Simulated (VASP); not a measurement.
Level of theory: PBE GGA, VASP's PBE PAW potentials (set 64) (plane waves; VASP 6.6.1).

VASP input:

KPOINTS:
```
Automatic mesh
0
Gamma
4 9 1
0 0 0
```

**INCAR**
```
SYSTEM = Au(211) slab
PREC = Normal
ENCUT = 400
EDIFF = 1E-6
NELM = 100
ALGO = Normal
LREAL = .FALSE.
LASPH = .TRUE.
ISMEAR = 1
SIGMA = 0.1
GGA = PE
LMAXMIX = 6
LWAVE = .FALSE.
LCHARG = .FALSE.
NELMIN = 4
LDIPOL = .TRUE.
IDIPOL = 3
DIPOL = 0.5 0.5 0.5
LVHAR = .TRUE.
LORBIT = 11
```

### POSCAR
```
Au(211) slab
25.4552010
  0.2827394599   0.0000000000   0.0000000000
  0.0000000000   0.1154279193   0.0000000000
  0.0000000000   0.0000000000   0.9999999826
Au
12
Cartesian
  0.1925658557   0.0288569798   0.3244654279
  0.0021452683   0.0865709395   0.3499856811
  0.0930032399   0.0288569798   0.3790773377
  0.1847986996   0.0865709395   0.4195887017
  0.2818366591   0.0288569798   0.4499199261
  0.0928439297   0.0865709395   0.4827367125
  0.1898955303   0.0288569798   0.5172632701
  0.0009028008   0.0865709395   0.5500800565
  0.0979407604   0.0288569798   0.5804112809
  0.1897362200   0.0865709395   0.6209226449
  0.2805941916   0.0288569798   0.6500143015
  0.0901736042   0.0865709395   0.6755345547
```

POTCAR, in this order: Au (PBE.64 set). Program: vasp_std. Read from the step before: WAVECAR.

Output

**OUTCAR**
```
 ion  position               nearest neighbor table
   1  0.681  0.250  0.324-   4 2.84   4 2.84   2 2.85   2 2.85   3 2.89
   2  0.008  0.750  0.350-   3 2.84   3 2.84   1 2.85   1 2.85   5 2.94   5 2.94   4 3.10
   3  0.329  0.250  0.379-   2 2.84   2 2.84   1 2.89   4 2.95   4 2.95   5 2.99   6 3.02   6 3.02
  LATTYP: Found a simple orthorhombic cell.
 ALAT       =     2.9382408867
 B/A-ratio  =     2.4494893580
 C/A-ratio  =     8.6634151312
 Subroutine PRICEL returns:
 Original cell was already a primitive cell.
 Subroutine GETGRP returns: Found  4 space group operations
The static configuration has the point symmetry S_2 .
 The point group associated with its full space group is C_2h.
The dynamic configuration has the point symmetry S_2 .
 Subroutine INISYM returns: Found  4 space group operations
 Subroutine IBZKPT returns following result:
 Found     15 irreducible k-points:

 Following reciprocal coordinates:
            Coordinates               Weight
  0.000000  0.000000  0.000000      1.000000
  0.250000  0.000000  0.000000      2.000000
  0.500000  0.000000  0.000000      1.000000
  0.000000  0.111111  0.000000      2.000000
  0.250000  0.111111  0.000000      4.000000
  0.500000  0.111111  0.000000      2.000000
  0.000000  0.222222  0.000000      2.000000
  0.250000  0.222222  0.000000      4.000000
  0.500000  0.222222  0.000000      2.000000
  0.000000  0.333333  0.000000      2.000000
  0.250000  0.333333  0.000000      4.000000
  0.500000  0.333333  0.000000      2.000000
  0.000000  0.444444  0.000000      2.000000
  0.250000  0.444444  0.000000      4.000000
  0.500000  0.444444  0.000000      2.000000
   k-points           NKPTS =     15   k-points in BZ     NKDIM =     15   number of bands    NBANDS=     79
   number of dos      NEDOS =    301   number of ions     NIONS =     12
   total plane-waves  NPLWV =  63504
   dimension x,y,z NGX =    36 NGY =   14 NGZ =  126
   dimension x,y,z NGXF=    72 NGYF=   28 NGZF=  252
...
```

OSZICAR:
```
       N       E                     dE             d eps       ncg     rms          rms(c)
DAV:   1    -0.365454818087E+02   -0.36545E+02   -0.22956E-05  2535   0.332E-02    0.103E-02
DAV:   2    -0.365454783371E+02    0.34716E-05   -0.17563E-05  2500   0.423E-02    0.727E-03
DAV:   3    -0.365454778123E+02    0.52482E-06   -0.19906E-06  1596   0.129E-02    0.210E-03
DAV:   4    -0.365454778021E+02    0.10225E-07   -0.57296E-07  1416   0.342E-03
   1 F= -.36545478E+02 E0= -.36546064E+02  d E =0.175737E-02
```

OUTCAR:
```
------------------------ aborting loop because EDIFF is reached ----------------------------------------
  FORCE on cell =-STRESS in cart. coord.  units (eV):
  Direction    XX          YY          ZZ          XY          YZ          ZX
  --------------------------------------------------------------------------------------
  Total       -2.4796595     -4.2008538     -0.2535456      0.0000000      0.0000000     -0.3568760
  in kB       -7.3803295    -12.5032027     -0.7546399      0.0000000      0.0000000     -1.0621871
  external PRESSURE =      -6.8793907 kB  Pullay stress =       0.0000000 kB
  volume of cell :      538.30
      direct lattice vectors                 reciprocal lattice vectors
     7.197189783  0.000000000  0.000000000     0.138943119  0.000000000  0.000000000
     0.000000000  2.938240887  0.000000000     0.000000000  0.340339693  0.000000000
     0.000000000  0.000000000 25.455200557     0.000000000  0.000000000  0.039284703
 POSITION                                       TOTAL-FORCE (eV/Angst)
 -----------------------------------------------------------------------------------
      4.90180      0.73456      8.25933         0.019119      0.000000      0.012455
      0.05461      2.20368      8.90896         0.010195     -0.000000      0.002652
      2.36742      0.73456      9.64949         0.000579     -0.000000     -0.004867
      4.70409      2.20368     10.68071         0.019324      0.000000     -0.000066
      7.17421      0.73456     11.45280         0.012933      0.000000     -0.002273
      2.36336      2.20368     12.28816        -0.004879      0.000000      0.014537
      4.83383      0.73456     13.16704         0.004879      0.000000     -0.014537
      0.02298      2.20368     14.00240        -0.012933      0.000000      0.002273
      2.49310      0.73456     14.77449        -0.019324      0.000000      0.000066
      4.82977      2.20368     15.80571        -0.000579      0.000000      0.004867
      7.14258      0.73456     16.54624        -0.010195      0.000000     -0.002652
      2.29539      2.20368     17.19587        -0.019119      0.000000     -0.012455
 -----------------------------------------------------------------------------------
    total drift:                               -0.000000      0.000000      0.000000
  FREE ENERGIE OF THE ION-ELECTRON SYSTEM (eV)
  ---------------------------------------------------
  free  energy   TOTEN  =       -36.5454778021 eV

  energy  without entropy=      -36.5472351749  energy(sigma->0) =      -36.54606359

 total charge

# of ion       s       p       d       tot
------------------------------------------
    1        0.562   0.211   8.798   9.572
    2        0.548   0.256   8.773   9.577
    3        0.540   0.272   8.758   9.569
    4        0.528   0.321   8.763   9.612
    5        0.519   0.305   8.769   9.592
    6        0.520   0.312   8.768   9.600
    7        0.520   0.312   8.768   9.600
    8        0.519   0.305   8.769   9.592
    9        0.528   0.321   8.763   9.612
   10        0.540   0.272   8.758   9.569
   11        0.548   0.256   8.773   9.577
   12        0.562   0.211   8.798   9.572
--------------------------------------------------
tot          6.434   3.354 105.256 115.044
```
(Selected blocks of OUTCAR.)

The cell is a thin slab with vacuum, built from Au (fcc): (211) face.
